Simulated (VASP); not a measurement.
All values below come from PBE GGA with D3 dispersion (Becke-Johnson damping), VASP's PBE PAW potentials (set 64) (plane waves; VASP).

The input files of a VASP run:

### INCAR
```
ALGO  =  Normal
EDIFF  =  1E-7
ENCUT  =  520
GGA  =  PE
ISIF  =  2
ISMEAR  =  -5
IVDW  =  12
LASPH  =  .TRUE.
LCHARG  =  .TRUE.
LEFG  =  .TRUE.
LMAXMIX  =  4
LORBIT  =  11
LREAL  =  .FALSE.
LWAVE  =  .FALSE.
NEDOS  =  601
NELM  =  100
PREC  =  Accurate
SYSTEM  =  CdI2
```

KPOINTS:
```
K-points
0
Gamma
 7 7 4
```

**POSCAR**
```
CdI2
1
    2.1205941639    -3.6729771222     0.0000000000
    2.1205941639     3.6729771222    -0.0000000000
   -0.0000000000     0.0000000000     6.8894753019
Cd I
1 2
Direct
  0.0000000000   0.0000000000   1.0000000000
  0.3333330000   0.6666670000   0.2518289783
  0.6666670000   0.3333330000   0.7481710217
```

POTCAR, in this order: Cd I (PBE.64 set). Program: vasp_std.

Output

### OSZICAR
```
       N       E                     dE             d eps       ncg     rms          rms(c)
DAV:   1     0.161893860947E+03    0.16189E+03   -0.11649E+04   952   0.130E+03
DAV:   2     0.332533706534E+01   -0.15857E+03   -0.15579E+03  1157   0.279E+02
DAV:   3    -0.568978434572E+01   -0.90151E+01   -0.89992E+01  1092   0.680E+01
DAV:   4    -0.582673404110E+01   -0.13695E+00   -0.13693E+00  1495   0.782E+00
DAV:   5    -0.582732754740E+01   -0.59351E-03   -0.59350E-03  1205   0.493E-01    0.657E+00
DAV:   6    -0.551621415778E+01    0.31111E+00   -0.70910E-01   998   0.884E+00    0.545E+00
DAV:   7    -0.549252530386E+01    0.23689E-01   -0.23785E-01  1107   0.320E+00    0.216E+00
DAV:   8    -0.549206507211E+01    0.46023E-03   -0.30122E-02  1035   0.209E+00    0.423E-01
DAV:   9    -0.549196316286E+01    0.10191E-03   -0.30519E-03  1222   0.640E-01    0.132E-01
DAV:  10    -0.549198579373E+01   -0.22631E-04   -0.33095E-04  1077   0.197E-01    0.359E-02
DAV:  11    -0.549199676367E+01   -0.10970E-04   -0.27876E-05  1228   0.474E-02    0.163E-02
DAV:  12    -0.549199744245E+01   -0.67877E-06   -0.19812E-06  1193   0.120E-02    0.939E-03
DAV:  13    -0.549199725548E+01    0.18696E-06   -0.12709E-06  1131   0.986E-03    0.129E-03
DAV:  14    -0.549199721601E+01    0.39474E-07   -0.11364E-07   825   0.396E-03
   1 F= -.64866902E+01 E0= -.64866902E+01  d E =0.000000E+00
```

File OUTCAR:
```
------------------------ aborting loop because EDIFF is reached ----------------------------------------
 Edisp (eV)   -0.99469
  FORCE on cell =-STRESS in cart. coord.  units (eV):
  Direction    XX          YY          ZZ          XY          YZ          ZX
  --------------------------------------------------------------------------------------
  Total       0.03358     0.03358    -0.06720     0.00000     0.00000     0.00000
  in kB       0.50136     0.50136    -1.00322     0.00000     0.00000     0.00000
  external pressure =       -0.00 kB  Pullay stress =        0.00 kB
  volume of cell :      107.32
      direct lattice vectors                 reciprocal lattice vectors
     2.120594164 -3.672977122  0.000000000     0.235782975 -0.136129353  0.000000000
     2.120594164  3.672977122  0.000000000     0.235782975  0.136129353  0.000000000
     0.000000000  0.000000000  6.889475302     0.000000000  0.000000000  0.145148935
  FREE ENERGIE OF THE ION-ELECTRON SYSTEM (eV)
  ---------------------------------------------------
  free  energy   TOTEN  =        -6.4866902128 eV

  energy  without entropy=       -6.4866902128  energy(sigma->0) =       -6.48669021

 total charge

# of ion       s       p       d       tot
------------------------------------------
    1        0.384   0.237   9.576  10.197
    2        1.515   2.771   0.014   4.301
    3        1.515   2.771   0.014   4.301
--------------------------------------------------
tot          3.415   5.779   9.604  18.798

 Electric field gradients after diagonalization (V/A^2)
 (convention: |V_zz| > |V_xx| > |V_yy|)
----------------------------------------------------------------------
 ion       V_xx      V_yy      V_zz     asymmetry (V_yy - V_xx)/ V_zz
----------------------------------------------------------------------
   1       0.166     0.164    -0.330       0.005
   2      19.411    19.411   -38.822       0.000
   3      19.411    19.411   -38.822       0.000
```
(Selected blocks of OUTCAR.)

**OUTCAR**
```
 val. band max:        2.0112841301   @ k =   0.1429   0.0000   0.2500

 cond. band min:       4.3654497674   @ k =  -0.0000   0.4286   0.2500


 Fermi energy:         2.0140428564

 k-point     1 :       0.0000    0.0000    0.0000
  band No.  band energies     occupation
      1     -10.0982      2.00000
      2      -9.4107      2.00000
      3      -5.5837      2.00000
      4      -5.5837      2.00000
      5      -5.4735      2.00000
      6      -5.3933      2.00000
      7      -5.3933      2.00000
      8      -1.7656      2.00000
      9       1.7202      2.00000
     10       1.7203      2.00000
     11       1.8397      2.00000
     12       1.8513      2.00000
     13       1.8513      2.00000
     14       4.4363      0.00000
     15       6.4947      0.00000
     16       8.3666      0.00000
     17       8.3666      0.00000

 k-point     2 :       0.1429    0.0000    0.0000
  band No.  band energies     occupation
      1      -9.9996      2.00000
      2      -9.3948      2.00000
      3      -5.5692      2.00000
      4      -5.5388      2.00000
      5      -5.4528      2.00000
      6      -5.3975      2.00000
      7      -5.3902      2.00000
      8      -1.6645      2.00000
      9       0.7703      2.00000
     10       1.2991      2.00000
     11       1.3515      2.00000
     12       1.8918      2.00000
     13       1.9711      2.00000
     14       5.1192      0.00000
     15       7.1091      0.00000
     16       7.7811      0.00000
     17       8.5957      0.00000

 k-point     3 :       0.2857    0.0000    0.0000
  band No.  band energies     occupation
      1      -9.7532      2.00000
      2      -9.3659      2.00000
      3      -5.5495      2.00000
      4      -5.4775      2.00000
      5      -5.4035      2.00000
      6      -5.3687      2.00000
      7      -5.3618      2.00000
      8      -1.5132      2.00000
      9      -0.3158      2.00000
     10       0.3364      2.00000
     11       0.8682      2.00000
...
```

Unless said otherwise, spin-orbit coupling is left out, though it shifts the bands of the heavy elements here.

The compound is CdI2 in the 1T layered structure. It was relaxed first.
